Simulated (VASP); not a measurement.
A convergence study with VASP on HfO₂ (fluorite): a few settings are varied, all else stays as given below, so the limit is that of these other settings.

```
CELL_PARAMETERS angstrom
      0.00000     2.54000     2.54000
      2.54000     0.00000     2.54000
      2.54000     2.54000     0.00000
ATOMIC_POSITIONS crystal
  Hf 0.00000 0.00000 0.00000
  O  0.25000 0.25000 0.25000
  O  0.75000 0.75000 0.75000
```

Computed with LDA (Ceperley-Alder, Perdew-Zunger), VASP's LDA PAW potentials (set 64) (plane waves; VASP). The last row used: 700 eV cut-off, 14×14×14 Γ-centred mesh, second-order Methfessel-Paxton smearing of 0.40 eV, potentials Hf_pv O.

Unless said otherwise, spin-orbit coupling is left out, though it shifts the bands of the heavy elements here. Gaps are read on the run's mesh, which can miss a band edge.

```json
[
 {"setting": "ISMEAR = -1, SIGMA = 0.01, 4×4×4 mesh", "E (eV/atom)": "-10.9985", "pressure (GPa)": "-15.23", "gap on the mesh (eV)": "3.582", "irreducible k-points": "8"},
 {"setting": "ISMEAR = -1, SIGMA = 0.1, 4×4×4 mesh", "E (eV/atom)": "-10.9985", "pressure (GPa)": "-15.23", "gap on the mesh (eV)": "3.582", "irreducible k-points": "8"},
 {"setting": "ISMEAR = 0, SIGMA = 0.01, 4×4×4 mesh", "E (eV/atom)": "-10.9985", "pressure (GPa)": "-15.23", "gap on the mesh (eV)": "3.582", "irreducible k-points": "8"},
 {"setting": "ISMEAR = 0, SIGMA = 0.2, 4×4×4 mesh", "E (eV/atom)": "-10.9985", "pressure (GPa)": "-15.23", "gap on the mesh (eV)": "3.582", "irreducible k-points": "8"},
 {"setting": "ISMEAR = 1, SIGMA = 0.05, 4×4×4 mesh", "E (eV/atom)": "-10.9985", "pressure (GPa)": "-15.23", "gap on the mesh (eV)": "3.582", "irreducible k-points": "8"},
 {"setting": "ISMEAR = 1, SIGMA = 0.2, 4×4×4 mesh", "E (eV/atom)": "-10.9984", "pressure (GPa)": "-15.23", "gap on the mesh (eV)": "3.582", "irreducible k-points": "8"},
 {"setting": "ISMEAR = 2, SIGMA = 0.05, 4×4×4 mesh", "E (eV/atom)": "-10.9985", "pressure (GPa)": "-15.23", "gap on the mesh (eV)": "3.582", "irreducible k-points": "8"},
 {"setting": "ISMEAR = 2, SIGMA = 0.2, 4×4×4 mesh", "E (eV/atom)": "-10.9984", "pressure (GPa)": "-15.23", "gap on the mesh (eV)": "3.582", "irreducible k-points": "8"},
 {"setting": "ISMEAR = -1, SIGMA = 0.01, 8×8×8 mesh", "E (eV/atom)": "-10.9989", "pressure (GPa)": "-15.21", "gap on the mesh (eV)": "3.582", "irreducible k-points": "29"},
 {"setting": "ISMEAR = -1, SIGMA = 0.2, 8×8×8 mesh", "E (eV/atom)": "-10.9989", "pressure (GPa)": "-15.21", "gap on the mesh (eV)": "3.582", "irreducible k-points": "29"},
 {"setting": "ISMEAR = 0, SIGMA = 0.01, 8×8×8 mesh", "E (eV/atom)": "-10.9989", "pressure (GPa)": "-15.21", "gap on the mesh (eV)": "3.582", "irreducible k-points": "29"},
 {"setting": "ISMEAR = 0, SIGMA = 0.4, 8×8×8 mesh", "E (eV/atom)": "-10.9989", "pressure (GPa)": "-15.21", "gap on the mesh (eV)": "3.582", "irreducible k-points": "29"},
 {"setting": "ISMEAR = 1, SIGMA = 0.05, 8×8×8 mesh", "E (eV/atom)": "-10.9989", "pressure (GPa)": "-15.21", "gap on the mesh (eV)": "3.582", "irreducible k-points": "29"},
 {"setting": "ISMEAR = 1, SIGMA = 0.4, 8×8×8 mesh", "E (eV/atom)": "…", "pressure (GPa)": "…", "gap on the mesh (eV)": "…", "irreducible k-points": "29"},
 {"setting": "ISMEAR = 2, SIGMA = 0.05, 8×8×8 mesh", "E (eV/atom)": "-10.9989", "pressure (GPa)": "-15.21", "gap on the mesh (eV)": "3.582", "irreducible k-points": "29"},
 {"setting": "ISMEAR = 2, SIGMA = 0.4, 8×8×8 mesh", "E (eV/atom)": "-10.9989", "pressure (GPa)": "-15.22", "gap on the mesh (eV)": "3.582", "irreducible k-points": "29"},
 {"setting": "ISMEAR = -1, SIGMA = 0.05, 14×14×14 mesh", "E (eV/atom)": "-10.9990", "pressure (GPa)": "-15.21", "gap on the mesh (eV)": "3.582", "irreducible k-points": "104"},
 {"setting": "ISMEAR = -1, SIGMA = 0.2, 14×14×14 mesh", "E (eV/atom)": "-10.9989", "pressure (GPa)": "-15.21", "gap on the mesh (eV)": "3.582", "irreducible k-points": "104"},
 {"setting": "ISMEAR = 0, SIGMA = 0.1, 14×14×14 mesh", "E (eV/atom)": "-10.9990", "pressure (GPa)": "-15.21", "gap on the mesh (eV)": "3.582", "irreducible k-points": "104"},
 {"setting": "ISMEAR = 0, SIGMA = 0.4, 14×14×14 mesh", "E (eV/atom)": "-10.9990", "pressure (GPa)": "-15.21", "gap on the mesh (eV)": "3.582", "irreducible k-points": "104"},
 {"setting": "ISMEAR = 1, SIGMA = 0.1, 14×14×14 mesh", "E (eV/atom)": "-10.9990", "pressure (GPa)": "-15.21", "gap on the mesh (eV)": "3.582", "irreducible k-points": "104"},
 {"setting": "ISMEAR = 1, SIGMA = 0.4, 14×14×14 mesh", "E (eV/atom)": "-10.9991", "pressure (GPa)": "-15.23", "gap on the mesh (eV)": "3.583", "irreducible k-points": "104"},
 {"setting": "ISMEAR = 2, SIGMA = 0.1, 14×14×14 mesh", "E (eV/atom)": "-10.9990", "pressure (GPa)": "-15.21", "gap on the mesh (eV)": "3.582", "irreducible k-points": "104"},
 {"setting": "ISMEAR = 2, SIGMA = 0.4, 14×14×14 mesh", "E (eV/atom)": "-10.9988", "pressure (GPa)": "-15.22", "gap on the mesh (eV)": "3.582", "irreducible k-points": "104"}
]
```

### Question
What belongs in the gaps?

### Answer

- ISMEAR = 1, SIGMA = 0.4, 8×8×8 mesh, E (eV/atom): -10.9992
- ISMEAR = 1, SIGMA = 0.4, 8×8×8 mesh, pressure (GPa): -15.24
- ISMEAR = 1, SIGMA = 0.4, 8×8×8 mesh, gap on the mesh (eV): 3.584

Left out are rungs that failed or repeat a setting and relaxations that didn't move; long series are thinned to 24 rows.

The compound is HfO2 in the fluorite structure, the high-temperature cubic form, which is unstable at 0 K; the monoclinic form is the stable one. The cell was not relaxed at this level.
